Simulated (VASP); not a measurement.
Computed with PBE GGA, VASP's PBE PAW potentials (set 64) (plane waves; VASP).

Input for VASP

KPOINTS:
```
Automatic mesh
0
Gamma
9 9 5
0 0 0
```

File POSCAR:
```
ZrSe2
1
    1.9011286122    -3.2928515814     0.0000000000
    1.9011286122     3.2928515814     0.0000000000
    0.0000000000     0.0000000000     6.8133033583
Zr Se
1 2
Direct
  0.0000000000   0.0000000000   0.0000000000
  0.3333330000   0.6666670000   0.2322056582
  0.6666670000   0.3333330000   0.7677943418
```

INCAR:
```
# general
SYSTEM  = ZrSe2
PREC    = Accurate
ENCUT   = 520
LREAL   = .FALSE.
LASPH   = .TRUE.

# electronic loop
EDIFF   = 1E-7   # SCF stop (eV)
NELM    = 100
ALGO    = Normal   # blocked Davidson
LMAXMIX = 4   # l cut-off of mixed one-centre charges

# smearing
ISMEAR  = -5

# functional
GGA     = PE   # PBE

# ions
ISIF    = 2   # forces and stress, cell fixed

# output
LWAVE   = .FALSE.
LCHARG  = .TRUE.
LORBIT  = 11   # lm-projected
NEDOS   = 601   # DOS grid
```

POTCAR, in this order: Zr_sv Se (PBE.64 set). Program: vasp_std.

The resulting files:

File OUTCAR:
```
 ion  position               nearest neighbor table
   1  0.000  0.000  0.000-   2 2.71   3 2.71   3 2.71   2 2.71   3 2.71   2 2.71
   2  0.333  0.667  0.232-   1 2.71   1 2.71   1 2.71
   3  0.667  0.333  0.768-   1 2.71   1 2.71   1 2.71
  LATTYP: Found a hexagonal cell.
 ALAT       =     3.8022574265
 C/A-ratio  =     1.7919100666
 Subroutine PRICEL returns:
 Original cell was already a primitive cell.
 Subroutine GETGRP returns: Found 12 space group operations
The static configuration has the point symmetry D_3d.
The dynamic configuration has the point symmetry D_3d.
 Subroutine INISYM returns: Found 12 space group operations
 Subroutine IBZKPT returns following result:
 Found     50 irreducible k-points:

 Following reciprocal coordinates:
            Coordinates               Weight
  0.000000  0.000000  0.000000      1.000000
  0.111111  0.000000  0.000000      6.000000
  0.222222  0.000000  0.000000      6.000000
  0.333333  0.000000  0.000000      6.000000
  0.444444  0.000000  0.000000      6.000000
  0.111111  0.111111  0.000000      6.000000
  0.222222  0.111111  0.000000     12.000000
...
```

**OSZICAR**
```
       N       E                     dE             d eps       ncg     rms          rms(c)
DAV:   1     0.176114226881E+03    0.17611E+03   -0.11554E+04  1600   0.135E+03
DAV:   2    -0.110248822537E+02   -0.18714E+03   -0.18558E+03  2120   0.300E+02
DAV:   3    -0.210924742031E+02   -0.10068E+02   -0.10049E+02  2920   0.653E+01
DAV:   4    -0.212885327881E+02   -0.19606E+00   -0.19602E+00  2112   0.825E+00
DAV:   5    -0.212938245344E+02   -0.52917E-02   -0.52916E-02  2600   0.992E-01    0.132E+01
DAV:   6    -0.196586726429E+02    0.16352E+01   -0.78924E+00  1856   0.146E+01    0.533E+00
DAV:   7    -0.196027338623E+02    0.55939E-01   -0.48625E-01  2160   0.421E+00    0.251E+00
DAV:   8    -0.195999078581E+02    0.28260E-02   -0.97679E-02  2176   0.196E+00    0.501E-01
DAV:   9    -0.196015582788E+02   -0.16504E-02   -0.90671E-03  2360   0.735E-01    0.234E-01
DAV:  10    -0.196018687134E+02   -0.31043E-03   -0.11261E-03  2256   0.272E-01    0.714E-02
DAV:  11    -0.196018896632E+02   -0.20950E-04   -0.67954E-05  2056   0.564E-02    0.245E-02
DAV:  12    -0.196019122614E+02   -0.22598E-04   -0.51937E-05  1920   0.442E-02    0.100E-02
DAV:  13    -0.196019160319E+02   -0.37705E-05   -0.33692E-06  2192   0.116E-02    0.300E-03
DAV:  14    -0.196019164289E+02   -0.39706E-06   -0.99489E-07  2112   0.678E-03    0.882E-04
DAV:  15    -0.196019164070E+02    0.21922E-07   -0.78590E-08  1520   0.180E-03
   1 F= -.19601916E+02 E0= -.19601916E+02  d E =0.000000E+00
```

### OUTCAR
```
------------------------ aborting loop because EDIFF is reached ----------------------------------------
  FORCE on cell =-STRESS in cart. coord.  units (eV):
  Direction    XX          YY          ZZ          XY          YZ          ZX
  --------------------------------------------------------------------------------------
  Total       -0.0158534     -0.0158534      0.0364678     -0.0000000      0.0000000      0.0000000
  in kB       -0.2977573     -0.2977573      0.6849333     -0.0000000      0.0000000      0.0000000
  external PRESSURE =       0.0298062 kB  Pullay stress =       0.0000000 kB
  volume of cell :       85.30
      direct lattice vectors                 reciprocal lattice vectors
     1.901128612 -3.292851581  0.000000000     0.263001670 -0.151844074  0.000000000
     1.901128612  3.292851581  0.000000000     0.263001670  0.151844074  0.000000000
     0.000000000  0.000000000  6.813303358     0.000000000  0.000000000  0.146771683
  FREE ENERGIE OF THE ION-ELECTRON SYSTEM (eV)
  ---------------------------------------------------
  free  energy   TOTEN  =       -19.6019164070 eV

  energy  without entropy=      -19.6019164070  energy(sigma->0) =      -19.60191641

 total charge

# of ion       s       p       d       tot
------------------------------------------
    1        2.167   6.006   1.439   9.612
    2        1.462   2.396   0.026   3.883
    3        1.462   2.396   0.026   3.883
--------------------------------------------------
tot          5.091  10.797   1.491  17.378
```
(Selected blocks of OUTCAR.)

Without a dispersion term in the relaxation, distances and binding between the weakly bound layers, chains or molecules are unreliable, and so is what depends on them.

The compound is ZrSe2 in the 1T layered structure. It was relaxed first, which changed the volume by +13 %.
